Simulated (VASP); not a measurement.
Level of theory: r2SCAN meta-GGA, VASP's PBE PAW potentials (set 64) (plane waves; VASP).

A VASP calculation is set up with these files.

### KPOINTS_OPT
```
k-points along high-symmetry lines
6
Line-mode
Reciprocal
  0.000000   0.000000   0.000000 ! GAMMA
  0.500000   0.000000   0.000000 ! M

  0.500000   0.000000   0.000000 ! M
  0.333333   0.333333   0.000000 ! K

  0.333333   0.333333   0.000000 ! K
  0.000000   0.000000   0.000000 ! GAMMA

  0.000000   0.000000   0.000000 ! GAMMA
  0.000000   0.000000   0.500000 ! A

  0.000000   0.000000   0.500000 ! A
  0.500000   0.000000   0.500000 ! L

  0.500000   0.000000   0.500000 ! L
  0.333333   0.333333   0.500000 ! H

  0.333333   0.333333   0.500000 ! H
  0.000000   0.000000   0.500000 ! A

  0.500000   0.000000   0.500000 ! L
  0.500000   0.000000   0.000000 ! M

  0.333333   0.333333   0.500000 ! H
  0.333333   0.333333   0.000000 ! K
```

POSCAR:
```
Sn2GeTe3
10.8839180
  0.4044418748   0.0000000000   0.0000000000
 -0.2022209374   0.3502569176   0.0000000000
  0.0000000000   0.0000000000   1.0000000063
Sn Ge Te
2 1 3
Direct
  0.3333330000   0.6666670000   0.8256446191
  0.6666670000   0.3333330000   0.1743553809
  0.0000000000   0.0000000000   0.5000000000
  0.3333330000   0.6666670000   0.3486462093
  0.6666670000   0.3333330000   0.6513537907
  0.0000000000   0.0000000000   0.0000000000
```

**INCAR**
```
SYSTEM = Sn2GeTe3
PREC = Accurate
ENCUT = 400
EDIFF = 1E-7
NELM = 100
ALGO = Normal
LREAL = .FALSE.
LASPH = .TRUE.
ISMEAR = -5
METAGGA = R2SCAN
LMIXTAU = .TRUE.
LMAXMIX = 4
LWAVE = .FALSE.
LCHARG = .FALSE.
LORBIT = 11
NEDOS = 601
ISIF = 2
LEFG = .TRUE.
```

KPOINTS:
```
Automatic mesh
0
Gamma
7 7 3
0 0 0
```

POTCAR, in this order: Sn_d Ge_d Te (PBE.64 set). Program: vasp_std.

What VASP printed:

**OUTCAR**
```
 ion  position               nearest neighbor table
   1  0.333  0.667  0.826-   5 3.17   5 3.17   5 3.17   6 3.17   6 3.17   6 3.17
   2  0.667  0.333  0.174-   4 3.17   4 3.17   4 3.17   6 3.17   6 3.17   6 3.17
   3  0.000  0.000  0.500-   4 3.03   5 3.03   4 3.03   5 3.03   5 3.03   4 3.03
   4  0.333  0.667  0.349-   3 3.03   3 3.03   3 3.03   2 3.17   2 3.17   2 3.17
   5  0.667  0.333  0.651-   3 3.03   3 3.03   3 3.03   1 3.17   1 3.17   1 3.17
   6  0.000  0.000  0.000-   1 3.17   2 3.17   1 3.17   2 3.17   2 3.17   1 3.17
  LATTYP: Found a hexagonal cell.
 ALAT       =     4.4019122010
 C/A-ratio  =     2.4725431975
 Subroutine PRICEL returns:
 Original cell was already a primitive cell.
 Subroutine GETGRP returns: Found 12 space group operations
The static configuration has the point symmetry D_3d.
The dynamic configuration has the point symmetry D_3d.
 Subroutine INISYM returns: Found 12 space group operations
 Subroutine IBZKPT returns following result:
 Found     20 irreducible k-points:

 Following reciprocal coordinates:
            Coordinates               Weight
  0.000000  0.000000  0.000000      1.000000
  0.142857  0.000000  0.000000      6.000000
  0.285714  0.000000  0.000000      6.000000
  0.428571  0.000000  0.000000      6.000000
  0.142857  0.142857  0.000000      6.000000
  0.285714  0.142857  0.000000     12.000000
  0.428571  0.142857  0.000000      6.000000
  0.285714  0.285714  0.000000      6.000000
  0.000000  0.000000  0.333333      2.000000
  0.142857  0.000000  0.333333      6.000000
  0.000000  0.142857  0.333333      6.000000
  0.285714  0.000000  0.333333      6.000000
  0.000000  0.285714  0.333333      6.000000
  0.428571  0.000000  0.333333      6.000000
  0.000000  0.428571  0.333333      6.000000
  0.142857  0.142857  0.333333     12.000000
  0.285714  0.142857  0.333333     12.000000
 -0.142857  0.428571  0.333333     12.000000
  0.428571  0.142857  0.333333     12.000000
...
```

### OSZICAR
```
       N       E                     dE             d eps       ncg     rms          rms(c)
DAV:   1     0.404125987221E+03    0.40413E+03   -0.24782E+04  1612   0.214E+03
DAV:   2    -0.603999437669E+02   -0.46453E+03   -0.45473E+03  1480   0.599E+02
DAV:   3    -0.144139027116E+03   -0.83739E+02   -0.81921E+02  1740   0.189E+02
DAV:   4    -0.149032574343E+03   -0.48935E+01   -0.48623E+01  1652   0.507E+01
DAV:   5    -0.149184806167E+03   -0.15223E+00   -0.15209E+00  2008   0.923E+00    0.750E+00
DAV:   6    -0.146332249755E+03    0.28526E+01   -0.12656E+00  1840   0.131E+01    0.526E+00
DAV:   7    -0.138221080168E+03    0.81112E+01   -0.23089E+00  1468   0.861E+00    0.155E+00
DAV:   8    -0.140478644316E+03   -0.22576E+01   -0.24850E+00  1500   0.884E+00    0.145E+00
DAV:   9    -0.140529528475E+03   -0.50884E-01   -0.11199E-01  1596   0.197E+00    0.748E-01
DAV:  10    -0.140529451720E+03    0.76754E-04   -0.32240E-03  2016   0.283E-01    0.771E-01
DAV:  11    -0.140559806242E+03   -0.30355E-01   -0.43070E-02  1472   0.127E+00    0.795E-01
DAV:  12    -0.140456472536E+03    0.10333E+00   -0.28693E-01  1512   0.291E+00    0.143E+00
DAV:  13    -0.140541995755E+03   -0.85523E-01   -0.28118E-02  1492   0.926E-01    0.122E+00
DAV:  14    -0.140599310954E+03   -0.57315E-01   -0.29256E-02  1524   0.974E-01    0.938E-01
DAV:  15    -0.140606757937E+03   -0.74470E-02   -0.13088E-02  1468   0.702E-01    0.985E-01
DAV:  16    -0.140608701946E+03   -0.19440E-02   -0.98159E-04  1544   0.187E-01    0.105E+00
DAV:  17    -0.140607721536E+03    0.98041E-03   -0.27947E-04  1520   0.993E-02    0.108E+00
DAV:  18    -0.140608839853E+03   -0.11183E-02   -0.59852E-04  1488   0.135E-01    0.117E+00
DAV:  19    -0.140608853781E+03   -0.13928E-04   -0.40634E-05  1608   0.375E-02    0.119E+00
DAV:  20    -0.140609027823E+03   -0.17404E-03   -0.93032E-05  1492   0.547E-02    0.105E+00
DAV:  21    -0.140608129192E+03    0.89863E-03   -0.66014E-04  1460   0.142E-01    0.729E-01
DAV:  22    -0.140608094943E+03    0.34250E-04   -0.17385E-04  1548   0.677E-02    0.485E-01
DAV:  23    -0.140609217588E+03   -0.11226E-02   -0.22779E-04  1460   0.885E-02    0.337E-01
DAV:  24    -0.140609358645E+03   -0.14106E-03   -0.59947E-05  1624   0.466E-02    0.139E-01
DAV:  25    -0.140609559271E+03   -0.20063E-03   -0.43175E-05  1476   0.405E-02    0.663E-02
DAV:  26    -0.140609610338E+03   -0.51067E-04   -0.20224E-05  1632   0.258E-02    0.161E-02
DAV:  27    -0.140609619329E+03   -0.89907E-05   -0.10180E-05  1636   0.206E-02    0.113E-02
DAV:  28    -0.140609622802E+03   -0.34732E-05   -0.12249E-06  1416   0.623E-03    0.111E-02
DAV:  29    -0.140609622419E+03    0.38294E-06   -0.97679E-08   972   0.191E-03    0.957E-03
DAV:  30    -0.140609622310E+03    0.10891E-06   -0.89216E-07  1312   0.695E-03    0.185E-03
DAV:  31    -0.140609621831E+03    0.47926E-06   -0.22163E-07  1168   0.287E-03    0.972E-04
DAV:  32    -0.140609622825E+03   -0.99400E-06   -0.23939E-08   776   0.109E-03    0.658E-04
DAV:  33    -0.140609622128E+03    0.69680E-06   -0.13263E-08   780   0.931E-04    0.192E-04
DAV:  34    -0.140609622604E+03   -0.47578E-06   -0.58973E-09   780   0.526E-04    0.300E-04
DAV:  35    -0.140609622360E+03    0.24406E-06   -0.13282E-09   772   0.282E-04    0.235E-04
DAV:  36    -0.140609622689E+03   -0.32964E-06   -0.11466E-09   764   0.317E-04    0.664E-05
DAV:  37    -0.140609622471E+03    0.21795E-06   -0.71022E-10   756   0.208E-04    0.118E-05
DAV:  38    -0.140609622523E+03   -0.51697E-07   -0.11887E-10   756   0.905E-05
   1 F= -.14060962E+03 E0= -.14060962E+03  d E =0.000000E+00
       N       E                     dE             ncg
       N       E                     dE             ncg
       N       E                     dE             ncg
```

### OUTCAR
```
------------------------ aborting loop because EDIFF is reached ----------------------------------------
  FORCE on cell =-STRESS in cart. coord.  units (eV):
  Direction    XX          YY          ZZ          XY          YZ          ZX
  --------------------------------------------------------------------------------------
  Total       -0.1552333     -0.1552333     -0.5117623      0.0000000      0.0000000     -0.0000000
  in kB       -1.3617481     -1.3617480     -4.4893163      0.0000000      0.0000000     -0.0000000
  external PRESSURE =      -2.4042708 kB  Pullay stress =       0.0000000 kB
  volume of cell :      182.64
      direct lattice vectors                 reciprocal lattice vectors
     4.401912201  0.000000000  0.000000000     0.227173999  0.131158977  0.000000000
    -2.200956101  3.812167570  0.000000000     0.000000000  0.262317955  0.000000000
     0.000000000  0.000000000 10.883918069     0.000000000  0.000000000  0.091878678
 POSITION                                       TOTAL-FORCE (eV/Angst)
 -----------------------------------------------------------------------------------
     -0.00000      2.54145      8.98625         0.000000     -0.000000      0.005763
      2.20096      1.27072      1.89767        -0.000000      0.000000     -0.005763
      0.00000      0.00000      5.44196         0.000000      0.000000      0.000000
     -0.00000      2.54145      3.79464         0.000000      0.000000     -0.027974
      2.20096      1.27072      7.08928        -0.000000     -0.000000      0.027974
      0.00000      0.00000      0.00000         0.000000      0.000000      0.000000
 -----------------------------------------------------------------------------------
    total drift:                               -0.000000      0.000000      0.000000
  FREE ENERGIE OF THE ION-ELECTRON SYSTEM (eV)
  ---------------------------------------------------
  free  energy   TOTEN  =      -140.6096225229 eV

  energy  without entropy=     -140.6096225229  energy(sigma->0) =     -140.60962252

 total charge

# of ion       s       p       d       tot
------------------------------------------
    1        1.343   0.744   9.980  12.067
    2        1.343   0.744   9.980  12.067
    3        1.321   0.742  10.006  12.069
    4        1.384   1.986   0.031   3.401
    5        1.384   1.986   0.031   3.401
    6        1.381   2.006   0.029   3.417
--------------------------------------------------
tot          8.158   8.207  30.057  46.422

 Electric field gradients after diagonalization (V/A^2)
 (convention: |V_zz| > |V_xx| > |V_yy|)
----------------------------------------------------------------------
 ion       V_xx      V_yy      V_zz     asymmetry (V_yy - V_xx)/ V_zz
----------------------------------------------------------------------
   1       5.921     5.916   -11.837       0.000
   2       5.921     5.916   -11.837       0.000
   3       4.599     4.578    -9.177       0.002
   4       9.398     9.398   -18.796       0.000
   5       9.398     9.398   -18.796       0.000
   6     -21.155   -21.154    42.309       0.000
```
(Selected blocks of OUTCAR.)

OUTCAR:
```
 val. band max:        6.3947244022   @ k =   0.0000   0.0000   0.3333

 cond. band min:       6.7518887467   @ k =   0.0000   0.4286   0.3333


 Fermi energy:         6.4129445858

 k-point     1 :       0.0000    0.0000    0.0000
  band No.  band energies     occupation
      1     -19.5226      2.00000
      2     -19.5225      2.00000
      3     -19.5133      2.00000
      4     -19.5133      2.00000
      5     -19.5107      2.00000
      6     -16.1968      2.00000
      7     -16.1968      2.00000
      8     -16.1942      2.00000
      9     -16.1941      2.00000
     10     -16.1799      2.00000
     11     -16.1799      2.00000
     12     -16.1772      2.00000
     13     -16.1772      2.00000
     14     -16.1765      2.00000
     15     -16.1754      2.00000
     16      -6.9982      2.00000
     17      -6.1105      2.00000
     18      -5.8943      2.00000
     19      -1.7361      2.00000
     20      -1.3448      2.00000
     21       1.5037      2.00000
     22       4.1351      2.00000
     23       4.1646      2.00000
     24       4.1646      2.00000
     25       4.4367      2.00000
     26       4.4367      2.00000
     27       4.4904      2.00000
     28       4.4904      2.00000
     29       5.5789      2.00000
     30       6.1744      2.00000
     31       7.2245      0.00000
     32       7.2245      0.00000
     33       7.6150      0.00000
     34       7.6698      0.00000
     35       7.6699      0.00000
     36       7.7823      0.00000

 k-point     2 :       0.1429    0.0000    0.0000
  band No.  band energies     occupation
      1     -19.5229      2.00000
      2     -19.5223      2.00000
      3     -19.5135      2.00000
      4     -19.5133      2.00000
      5     -19.5104      2.00000
      6     -16.1985      2.00000
      7     -16.1954      2.00000
      8     -16.1953      2.00000
      9     -16.1929      2.00000
     10     -16.1808      2.00000
     11     -16.1797      2.00000
     12     -16.1783      2.00000
...
```

Unless said otherwise, spin-orbit coupling is left out, though it shifts the bands of the heavy elements here.

The structure comes from a computed database's Sn2GeTe3 entry (P-3m1); how it stands against other phases isn't given here. It was relaxed first, with its symmetry kept: Ge sits at an inversion centre with six equal Ge-Te bonds. GeTe itself distorts off-centre at low temperature, and such a distortion, which would change the gap, isn't included here.

The band edges and Fermi energy printed above come from the 7×7×3 mesh alone, which has no points in the plane of A and L (kz = 1/2), so they make the gap far too wide. With the line-mode points included, the valence band maximum is at A (6.545 eV), the conduction band minimum at L (6.677 eV), and the gap is indirect and only 0.13 eV.
